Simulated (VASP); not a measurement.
# Y3SiPb (Pm-3m) in VASP: further runs, part 2 of 3

VASP 6.6.1. The steps go on from the part before.

## Step 3: Single point, r2SCAN

This run uses another cell than the first one, of 30.45 Å³/atom.

The input, POSCAR:

```
Y3SiPb
1.0
    5.3397988664      0.0000000000      0.0000000000
    0.0000000000      5.3397988664      0.0000000000
    0.0000000000      0.0000000000      5.3397988664
Pb Si Y
1 1 3
Direct
    0.0000000000      0.0000000000      0.0000000000
    0.5000000000      0.5000000000      0.5000000000
    0.5000000000      0.5000000000      0.0000000000
    0.0000000000      0.5000000000      0.5000000000
    0.5000000000      0.0000000000      0.5000000000
```

The input, INCAR.step1:

```
SYSTEM = Y3SiPb
PREC     = Accurate       ! precision mode
ENCUT    = 520            ! plane-wave cutoff, eV
ISMEAR   = 1              ! smearing method
SIGMA    = 0.1            ! smearing width, eV
LREAL    = .False.        ! projectors in reciprocal space
LASPH    = .True.         ! aspherical terms in the spheres
NELM     = 60             ! most SCF steps
NBANDS   = 34             ! bands
GGA      = PE             ! functional
ALGO     = Normal         ! electronic algorithm
EDIFF    = 1E-4           ! SCF threshold, eV
LWAVE    = .True.         ! write WAVECAR
LCHARG   = .False.        ! write CHGCAR
```

The input, INCAR.step2:

```
SYSTEM = Y3SiPb
PREC     = Accurate       ! precision mode
ENCUT    = 520            ! plane-wave cutoff, eV
EDIFF    = 1E-6           ! SCF threshold, eV
ISMEAR   = 1              ! smearing method
SIGMA    = 0.1            ! smearing width, eV
LREAL    = .False.        ! projectors in reciprocal space
LASPH    = .True.         ! aspherical terms in the spheres
NELM     = 60             ! most SCF steps
ALGO     = Normal         ! electronic algorithm
ISIF     = 2              ! what is computed and relaxed
LWAVE    = .False.        ! write WAVECAR
LCHARG   = .False.        ! write CHGCAR
METAGGA  = R2SCAN         ! meta-GGA
LMIXTAU  = .True.       
NBANDS   = 34             ! bands
ISTART   = 1
```

The input, KPOINTS:

```
regular mesh
0
Gamma
  4 4 4
  0 0 0
```

Potentials or basis: VASP PAW PBE potentials, release 64 (Pb_d, Si, Y_sv).

On the command line:

```
cat potpaw_PBE.64/Pb_d/POTCAR potpaw_PBE.64/Si/POTCAR potpaw_PBE.64/Y_sv/POTCAR > POTCAR
cp INCAR.step1 INCAR
mpirun -np 1 vasp_std > vasp.out
cp INCAR.step2 INCAR
mpirun -np 1 vasp_std > vasp.out
```

OUTCAR:

```text
SYSTEM = Y3SiPb
   PREC = Accurate
   ENCUT = 520
   EDIFF = 1E-6
   ISMEAR = 1
   LREAL = .False.
   LASPH = .True.
   NELM = 60
   ISIF = 2
   METAGGA = R2SCAN
   ISTART = 1

 ion  position               nearest neighbor table
   1  0.000  0.000  0.000-   3 3.78   4 3.78   5 3.78   4 3.78   5 3.78   3 3.78   4 3.78   4 3.78
                             3 3.78   5 3.78   5 3.78   3 3.78
   2  0.500  0.500  0.500-   3 2.67   4 2.67   5 2.67   3 2.67   5 2.67   4 2.67
   3  0.500  0.500  0.000-   2 2.67   2 2.67   4 3.78   5 3.78   1 3.78   4 3.78   5 3.78   1 3.78
                             5 3.78   5 3.78   1 3.78   4 3.78   4 3.78   1 3.78
   4  0.000  0.500  0.500-   2 2.67   2 2.67   3 3.78   5 3.78   1 3.78   3 3.78   1 3.78   5 3.78
                             1 3.78   1 3.78   3 3.78   5 3.78   3 3.78   5 3.78
   5  0.500  0.000  0.500-   2 2.67   2 2.67   3 3.78   4 3.78   1 3.78   3 3.78   1 3.78   3 3.78
                             4 3.78   3 3.78   1 3.78   4 3.78   1 3.78   4 3.78

  LATTYP: Found a simple cubic cell.
 ALAT       =     5.3397988664

  Lattice vectors:

 A1 = (   5.3397988664,   0.0000000000,   0.0000000000)
 A2 = (   0.0000000000,   5.3397988664,   0.0000000000)
 A3 = (   0.0000000000,   0.0000000000,   5.3397988664)

Analysis of symmetry for initial positions (statically):
=====================================================================
 Subroutine PRICEL returns:
 Original cell was already a primitive cell.

 Routine SETGRP: Setting up the symmetry group for a
 simple cubic supercell.

 Subroutine GETGRP returns: Found 48 space group operations
 (whereof 48 operations were pure point group operations)
 out of a pool of 48 trial point group operations.

The static configuration has the point symmetry O_h .

Analysis of symmetry for dynamics (positions and initial velocities):
=====================================================================
 Subroutine PRICEL returns:
 Original cell was already a primitive cell.

 Routine SETGRP: Setting up the symmetry group for a
 simple cubic supercell.

 Subroutine GETGRP returns: Found 48 space group operations
 (whereof 48 operations were pure point group operations)
 out of a pool of 48 trial point group operations.

The dynamic configuration has the point symmetry O_h .

 Subroutine INISYM returns: Found 48 space group operations
 (whereof 48 operations are pure point group operations),
 and found     1 'primitive' translations

----------------------------------------------------------------------------------------

                                     Primitive cell

  volume of cell :     152.2561

  direct lattice vectors                    reciprocal lattice vectors
     5.339798866  0.000000000  0.000000000     0.187272971  0.000000000  0.000000000
     0.000000000  5.339798866  0.000000000     0.000000000  0.187272971  0.000000000
     0.000000000  0.000000000  5.339798866     0.000000000  0.000000000  0.187272971

  length of vectors
     5.339798866  5.339798866  5.339798866     0.187272971  0.187272971  0.187272971

  position of ions in fractional coordinates (direct lattice)
     0.000000000  0.000000000  0.000000000
     0.500000000  0.500000000  0.500000000
     0.500000000  0.500000000  0.000000000
     0.000000000  0.500000000  0.500000000
     0.500000000  0.000000000  0.500000000

[... 39 lines left out ...]
  0.250000  0.250000  0.000000     12.000000
  0.500000  0.250000  0.000000     12.000000
  0.500000  0.500000  0.000000      3.000000
  0.250000  0.250000  0.250000      8.000000
  0.500000  0.250000  0.250000     12.000000
  0.500000  0.500000  0.250000      6.000000
  0.500000  0.500000  0.500000      1.000000
   k-points           NKPTS =     10   k-points in BZ     NKDIM =     10   number of bands    NBANDS=     34
   number of dos      NEDOS =    301   number of ions     NIONS =      5
   total plane-waves  NPLWV =  64000
   dimension x,y,z NGX =    40 NGY =   40 NGZ =   40
   dimension x,y,z NGXF=    80 NGYF=   80 NGZF=   80
   ions per type =               1   1   3
   NGX,Y,Z   is equivalent  to a cutoff of  12.45, 12.45, 12.45 a.u.
   NGXF,Y,Z  is equivalent  to a cutoff of  24.91, 24.91, 24.91 a.u.
 SYSTEM =  Y3SiPb
   PREC   = accura    normal or accurate (medium, high low for compatibility)
   ISTART =      1    job   : 0-new  1-cont  2-samecut
   ICHARG =      0    charge: 1-file 2-atom 10-const
   ISPIN  =      1    spin polarized calculation?
   LNONCOLLINEAR =      F non collinear calculations
   LSORBIT =      F    spin-orbit coupling
   LASPH  =      T    aspherical Exc in radial PAW
   ENCUT  =  520.0 eV  38.22 Ry    6.18 a.u.   9.93  9.93  9.93*2*pi/ulx,y,z
   NELM   =     60;   NELMIN=  2; NELMDL=  0     # of ELM steps
   EDIFF  = 0.1E-05   stopping-criterion for ELM
   LREAL  =      F    real-space projection
   EDIFFG = 0.1E-04   stopping-criterion for IOM
   NSW    =      0    number of steps for IOM
   IBRION =     -1    ionic relax: 0-MD 1-quasi-New 2-CG
   NFREE  =      0    steps in history (QN), initial steepest desc. (CG)
   ISIF   =      2    stress and relaxation
   ISYM   =      2    0-nonsym 1-usesym 2-fastsym
   POTIM  = 0.5000    time-step for ionic-motion
   TEBEG  =    0.0;   TEEND  =   0.0 temperature during run
   PSTRESS=    0.0 pullay stress
   NELECT =      51.0000    total number of electrons
   NUPDOWN=      -1.0000    fix difference up-down
   EMIN   =  10.00;   EMAX   =-10.00  energy-range for DOS
   EFERMI =   0.00;   METHOD = LEGACY
   ISMEAR =     1;   SIGMA  =   0.10  broadening in eV -4-tet -1-fermi 0-gaus
   EFERMI_NEDOS =   21; number of points for ismear=-14 and -15
   IALGO  =     38    algorithm
   IMIX   =      4    mixing-type and parameters
     AMIX     =   0.40;   BMIX     =  1.00
     AMIX_MAG =   1.60;   BMIX_MAG =  1.00
  volume/ion in A,a.u.               =      30.45       205.49
  Fermi-wavevector in a.u.,A,eV,Ry     =   1.136946  2.148517 17.587532  1.292647
  Thomas-Fermi vector in A             =   2.273651
   LORBIT       =      0    0 simple, 1 ext, 2 COOP (PROOUT), +10 PAW based schemes
   METAGGA = R2SCAN    functional components
   LHFCALC =     F    Hartree Fock is set to
   AEXX    =    0.0000 exact exchange contribution
   IVDW    =     0    specifies the selected vdW correction
   LEPSILON=     F    determine dielectric tensor
   LRPA    =     F    only Hartree local field effects (RPA)
 non-spin polarized calculation
 Methfessel and Paxton  Order N= 1 SIGMA  =   0.10
  energy-cutoff  :      520.00
  volume of cell :      152.26
 maximum number of plane-waves:      4130
 NGX is ok and might be reduce to    40
   NGX = 19   NGY = 19   NGZ = 19

 number of electron      51.0000016 magnetization

 Free energy of the ion-electron system (eV)
  ---------------------------------------------------
  ext. energy  EPLUGINS =         0.00000000
  ---------------------------------------------------
  free energy    TOTEN  =      -128.48877609 eV

  energy without entropy =     -128.48557789  energy(sigma->0) =     -128.48771003

 E-fermi :   4.3302     XC(G=0): -10.0050

 val. band max:        4.1159957381   @ k =   0.2500   0.0000   0.0000
 cond. band min:       4.3616605989   @ k =   0.5000   0.2500   0.0000
 fundamental gap:      0.2456648608
 Fermi energy:         4.3302138621

 k-point     1 :       0.0000    0.0000    0.0000
  band No.  band energies     occupation
      1     -40.3608      2.00000
      2     -40.3219      2.00000
      3     -40.3219      2.00000
      4     -19.8403      2.00000
      5     -19.8403      2.00000
      6     -19.8403      2.00000
[... 359 lines left out ...]
     33       7.4598      0.00000
     34       7.4598      0.00000

------------------------ aborting loop because EDIFF is reached ----------------------------------------

  FORCE on cell =-STRESS in cart. coord.  units (eV):
  Direction    XX          YY          ZZ          XY          YZ          ZX
  --------------------------------------------------------------------------------------
  -------------------------------------------------------------------------------------
  Total       -0.0323447     -0.0323447     -0.0323447     -0.0000000     -0.0000000     -0.0000000
  in kB       -0.3403603     -0.3403603     -0.3403603     -0.0000000     -0.0000000     -0.0000000
  external PRESSURE =      -0.3403603 kB  Pullay stress =       0.0000000 kB

 VOLUME and BASIS-vectors are now :
 -----------------------------------------------------------------------------
  energy-cutoff  :      520.00
  volume of cell :      152.26
      direct lattice vectors                 reciprocal lattice vectors
     5.339798866  0.000000000  0.000000000     0.187272971  0.000000000  0.000000000
     0.000000000  5.339798866  0.000000000     0.000000000  0.187272971  0.000000000
     0.000000000  0.000000000  5.339798866     0.000000000  0.000000000  0.187272971

 POSITION                                       TOTAL-FORCE (eV/Angst)
 -----------------------------------------------------------------------------------
      0.00000      0.00000      0.00000         0.000000      0.000000      0.000000
      2.66990      2.66990      2.66990         0.000000      0.000000      0.000000
      2.66990      2.66990      0.00000         0.000000      0.000000      0.000000
      0.00000      2.66990      2.66990         0.000000      0.000000      0.000000
      2.66990      0.00000      2.66990         0.000000      0.000000      0.000000
 -----------------------------------------------------------------------------------
    total drift:                                0.000000     -0.000000     -0.000000

  FREE ENERGIE OF THE ION-ELECTRON SYSTEM (eV)
  ---------------------------------------------------
  free  energy   TOTEN  =      -128.4887760946 eV

  energy  without entropy=     -128.4855778887  energy(sigma->0) =     -128.48771003
```

It took 2.1 min on 1 thread of Intel Xeon 6975P-C (Granite Rapids), shared host; peak memory 0.29 GiB.

Results:

| Property | Result |
| --- | --- |
| Free energy | -128.4888 eV |
| Pressure | 0.0 GPa |
| Band gap on the k mesh | zero (an odd number of electrons rules out a gap without spin polarisation) |

Levels at points of the mesh, in eV from the Fermi level:
```tsv
k point	band 21	band 22	band 23	band 24	band 25	band 26	band 27	band 28	band 29	band 30
(0.00, 0.00, 0.00)	-1.52	-1.52	-0.75	-0.75	-0.75	-0.62	-0.62	0.35	0.86	0.86
(0.50, 0.00, 0.00)	-3.00	-1.59	-1.59	-1.45	-1.45	-0.48	0.44	1.10	1.42	1.79
(0.50, 0.50, 0.00)	-3.99	-2.08	-1.73	-1.73	-1.43	0.50	0.50	1.29	1.44	1.44
(0.50, 0.50, 0.50)	-3.91	-3.91	-1.85	-1.85	-1.85	1.10	1.10	1.10	1.51	1.51
```

Caveat: the PAW data sets were made with another functional, which shifts forces and pressure a little; spin-orbit coupling is left out, which moves the levels of the heavy elements.

(Continued in part 3 of 3.)

The gap in the log of VASP goes by the Fermi energy; the results here count the filled bands.